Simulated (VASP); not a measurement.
OSZICAR of a VASP run on SiOs (space group P2_13):

File OSZICAR:
```
       N       E                     dE             d eps       ncg     rms          rms(c)
DAV:   1     0.491699421803E+02    0.49170E+02   -0.19187E+04   638   0.128E+03
DAV:   2    -0.223983925501E+03   -0.27315E+03   -0.25690E+03   663   0.408E+02
DAV:   3    -0.256683937998E+03   -0.32700E+02   -0.30899E+02   908   0.919E+01
DAV:   4    -0.257912307115E+03   -0.12284E+01   -0.12187E+01   831   0.218E+01
DAV:   5    -0.257938500145E+03   -0.26193E-01   -0.26139E-01   821   0.283E+00    0.372E+01
DAV:   6    -0.250444722114E+03    0.74938E+01   -0.89087E+00   996   0.161E+01    0.159E+01
DAV:   7    -0.249112140253E+03    0.13326E+01   -0.17587E+00   728   0.700E+00    0.646E+00
DAV:   8    -0.250104487862E+03   -0.99235E+00   -0.97095E-01   728   0.597E+00    0.209E+00
DAV:   9    -0.250144850566E+03   -0.40363E-01   -0.12492E-01   738   0.272E+00    0.445E-01
DAV:  10    -0.250110971183E+03    0.33879E-01   -0.59706E-02   733   0.157E+00    0.408E-01
DAV:  11    -0.250155699733E+03   -0.44729E-01   -0.22881E-02   738   0.114E+00    0.913E-02
DAV:  12    -0.250158595682E+03   -0.28959E-02   -0.44846E-03   744   0.407E-01    0.650E-02
DAV:  13    -0.250159642628E+03   -0.10469E-02   -0.32261E-04   812   0.128E-01    0.407E-02
DAV:  14    -0.250159669603E+03   -0.26975E-04   -0.35336E-04   733   0.123E-01    0.191E-02
DAV:  15    -0.250159864431E+03   -0.19483E-03   -0.12893E-04   743   0.855E-02    0.187E-02
DAV:  16    -0.250159871052E+03   -0.66218E-05   -0.66688E-06   892   0.187E-02    0.142E-02
DAV:  17    -0.250159879582E+03   -0.85301E-05   -0.71980E-06   738   0.162E-02    0.831E-03
DAV:  18    -0.250159882554E+03   -0.29716E-05   -0.18355E-06   884   0.933E-03    0.522E-03
DAV:  19    -0.250159882759E+03   -0.20526E-06   -0.37152E-07   637   0.472E-03    0.259E-03
DAV:  20    -0.250159883645E+03   -0.88529E-06   -0.32782E-07   645   0.419E-03    0.181E-03
DAV:  21    -0.250159883674E+03   -0.29169E-07   -0.20106E-08   464   0.111E-03
   1 F= -.25015988E+03 E0= -.25015988E+03  d E =0.000000E+00
       N       E                     dE             ncg
       N       E                     dE             ncg
       N       E                     dE             ncg
       N       E                     dE             ncg
       N       E                     dE             ncg
       N       E                     dE             ncg
```

Q: Which electronic solver shows in the log?

A: It is blocked Davidson (ALGO = Normal, or the opening steps of other solvers). The INCAR had ALGO = Normal.

Q: Can the final energy be trusted as converged?

A: The calculation finished and met its thresholds. It stopped with EDIFF = 1E-7, NELM = 100 (r2SCAN meta-GGA, plane waves, VASP's PBE PAW potentials (set 64)).

The structure comes from a computed database's SiOs entry (P2_13); how it stands against other phases isn't given here. It was relaxed first.
